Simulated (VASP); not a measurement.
These are r2SCAN meta-GGA, VASP's PBE PAW potentials (set 64) (plane waves; VASP) values and carry that method's errors.

A VASP calculation is set up with these files.

### KPOINTS
```
K-points
0
gamma
  8 8 4
```

INCAR:
```
# general
SYSTEM =SiC
PREC   =Accurate
ENCUT  =600
LREAL  =.FALSE.
LASPH  =.TRUE.

# electronic loop
EDIFF  =1E-7
NELM   =100
ALGO   =Normal
LMIXTAU=.TRUE.

# smearing
ISMEAR =0
SIGMA  =0.05

# functional
METAGGA=R2SCAN

# ions
ISIF   =2

# output
LWAVE  =.FALSE.
LCHARG =.FALSE.
```

**POSCAR**
```
SiC
1.0
  1.5371876964  -2.6624869487   0.0000000000
  1.5371876964   2.6624869487   0.0000000000
  0.0000000000   0.0000000000   5.0470849236
Si C
2 2
Cartesian
  1.5371876964  -0.8874974246   2.5215389094
  1.5371876964   0.8874974246   5.0450813712
  1.5371876964  -0.8874974246   4.4182028606
  1.5371876964   0.8874974246   1.8946603988
```

POTCAR, in this order: Si C (PBE.64 set). Program: vasp_std.

Output of the run:

File OUTCAR:
```
 ion  position               nearest neighbor table
   1  0.667  0.333  0.500-   4 1.88   4 1.88   4 1.88   3 1.90   2 3.09   2 3.09   2 3.09   2 3.09
                             2 3.09   2 3.09
   2  0.333  0.667  1.000-   3 1.88   3 1.88   3 1.88   4 1.90   1 3.09   1 3.09   1 3.09   1 3.09
                             1 3.09   1 3.09
   3  0.667  0.333  0.875-   2 1.88   2 1.88   2 1.88   1 1.90
   4  0.333  0.667  0.375-   1 1.88   1 1.88   1 1.88   2 1.90
  LATTYP: Found a hexagonal cell.
 ALAT       =     3.0743751830
 C/A-ratio  =     1.6416620039
 Subroutine PRICEL returns:
 Original cell was already a primitive cell.
 Subroutine GETGRP returns: Found 12 space group operations
The static configuration has the point symmetry C_3v.
 The point group associated with its full space group is C_6v.
The dynamic configuration has the point symmetry C_3v.
 Subroutine INISYM returns: Found 12 space group operations
 Subroutine IBZKPT returns following result:
 Found     30 irreducible k-points:

 Following reciprocal coordinates:
            Coordinates               Weight
  0.000000  0.000000  0.000000      1.000000
  0.125000  0.000000  0.000000      6.000000
  0.250000  0.000000  0.000000      6.000000
  0.375000  0.000000  0.000000      6.000000
  0.500000  0.000000  0.000000      3.000000
  0.125000  0.125000  0.000000      6.000000
  0.250000  0.125000  0.000000     12.000000
  0.375000  0.125000  0.000000     12.000000
  0.250000  0.250000  0.000000      6.000000
  0.375000  0.250000  0.000000      6.000000
  0.000000  0.000000  0.250000      2.000000
  0.125000  0.000000  0.250000     12.000000
  0.250000  0.000000  0.250000     12.000000
  0.375000  0.000000  0.250000     12.000000
  0.500000  0.000000  0.250000      6.000000
  0.125000  0.125000  0.250000     12.000000
  0.250000  0.125000  0.250000     24.000000
  0.375000  0.125000  0.250000     24.000000
...
```

**OSZICAR**
```
       N       E                     dE             d eps       ncg     rms          rms(c)
DAV:   1     0.331639509588E+02    0.33164E+02   -0.84687E+03   720   0.140E+03
DAV:   2    -0.411379172769E+02   -0.74302E+02   -0.66818E+02  1088   0.205E+02
DAV:   3    -0.446112513762E+02   -0.34733E+01   -0.34500E+01   940   0.442E+01
DAV:   4    -0.446530730572E+02   -0.41822E-01   -0.41799E-01   860   0.559E+00
DAV:   5    -0.446537425382E+02   -0.66948E-03   -0.66934E-03   928   0.698E-01    0.130E+01
DAV:   6    -0.390160388136E+02    0.56377E+01   -0.99106E+00   884   0.213E+01    0.747E+00
DAV:   7    -0.380419090661E+02    0.97413E+00   -0.65015E-01   828   0.714E+00    0.290E+00
DAV:   8    -0.384533844601E+02   -0.41148E+00   -0.96103E-01   864   0.817E+00    0.178E+00
DAV:   9    -0.384331200622E+02    0.20264E-01   -0.25311E-01   800   0.520E+00    0.469E-01
DAV:  10    -0.386325222492E+02   -0.19940E+00   -0.78478E-02   784   0.316E+00    0.410E-01
DAV:  11    -0.386336184078E+02   -0.10962E-02   -0.39622E-03   884   0.635E-01    0.178E-01
DAV:  12    -0.386401532265E+02   -0.65348E-02   -0.54353E-03   768   0.938E-01    0.518E-02
DAV:  13    -0.386410328408E+02   -0.87961E-03   -0.68813E-04   836   0.330E-01    0.541E-02
DAV:  14    -0.386407076947E+02    0.32515E-03   -0.67766E-05   860   0.103E-01    0.436E-02
DAV:  15    -0.386412877409E+02   -0.58005E-03   -0.34688E-04   760   0.227E-01    0.228E-02
DAV:  16    -0.386413196910E+02   -0.31950E-04   -0.11070E-05   844   0.466E-02    0.126E-02
DAV:  17    -0.386413196780E+02    0.13002E-07   -0.56932E-07   872   0.907E-03
   1 F= -.38641320E+02 E0= -.38641320E+02  d E =-.175665E-11
```

File OUTCAR:
```
------------------------ aborting loop because EDIFF is reached ----------------------------------------
  FORCE on cell =-STRESS in cart. coord.  units (eV):
  Direction    XX          YY          ZZ          XY          YZ          ZX
  --------------------------------------------------------------------------------------
  Total       -0.0357729     -0.0357729     -0.0515090      0.0000000      0.0000000      0.0000000
  in kB       -1.3873296     -1.3873293     -1.9976010      0.0000000      0.0000000      0.0000000
  external PRESSURE =      -1.5907533 kB  Pullay stress =       0.0000000 kB
  volume of cell :       41.31
      direct lattice vectors                 reciprocal lattice vectors
     1.537187696 -2.662486949  0.000000000     0.325269322 -0.187794348  0.000000000
     1.537187696  2.662486949  0.000000000     0.325269322  0.187794348  0.000000000
     0.000000000  0.000000000  5.047084924     0.000000000  0.000000000  0.198134174
  FREE ENERGIE OF THE ION-ELECTRON SYSTEM (eV)
  ---------------------------------------------------
  free  energy   TOTEN  =       -38.6413196780 eV

  energy  without entropy=      -38.6413196780  energy(sigma->0) =      -38.64131968
```
(Selected blocks of OUTCAR.)

OUTCAR:
```
 val. band max:        8.1547789310   @ k =   0.0000   0.0000   0.0000

 cond. band min:      11.0697996370   @ k =   0.3750   0.2500   0.0000


 Fermi energy:         8.3706748252

 k-point     1 :       0.0000    0.0000    0.0000
  band No.  band energies     occupation
      1      -8.2068      2.00000
      2      -4.5772      2.00000
      3      -0.8426      2.00000
      4       6.7694      2.00000
      5       6.7694      2.00000
      6       8.0405      2.00000
      7       8.1547      2.00000
      8       8.1548      2.00000
      9      13.5435      0.00000
     10      14.9378      0.00000
     11      15.3521      0.00000
     12      15.3522      0.00000

 k-point     2 :       0.1250    0.0000    0.0000
  band No.  band energies     occupation
      1      -7.9263      2.00000
      2      -4.3424      2.00000
      3      -0.5851      2.00000
      4       5.3563      2.00000
      5       6.3198      2.00000
      6       7.1464      2.00000
      7       7.8411      2.00000
      8       7.9876      2.00000
      9      13.9178      0.00000
     10      15.1499      0.00000
     11      15.6265      0.00000
     12      15.8971      0.00000

 k-point     3 :       0.2500    0.0000    0.0000
  band No.  band energies     occupation
      1      -7.1052      2.00000
      2      -3.7020      2.00000
      3       0.1182      2.00000
      4       2.8635      2.00000
      5       5.0517      2.00000
      6       5.5120      2.00000
      7       7.1052      2.00000
      8       7.5180      2.00000
      9      12.7037      0.00000
     10      14.5293      0.00000
     11      16.0204      0.00000
     12      16.3767      0.00000

 k-point     4 :       0.3750    0.0000    0.0000
  band No.  band energies     occupation
      1      -5.8422      2.00000
      2      -3.0623      2.00000
      3       0.2858      2.00000
      4       1.7691      2.00000
      5       2.9054      2.00000
      6       4.8968      2.00000
...
```

The compound is SiC in the wurtzite structure, the rare 2H polytype. It was relaxed first. The 8 × 8 × 4 mesh misses the point K (1/3, 1/3, 0), where 2H-SiC has its conduction band minimum. The minimum printed above is only the lowest level on the mesh, at a point near K, so the gap read from this log is too wide for this functional.
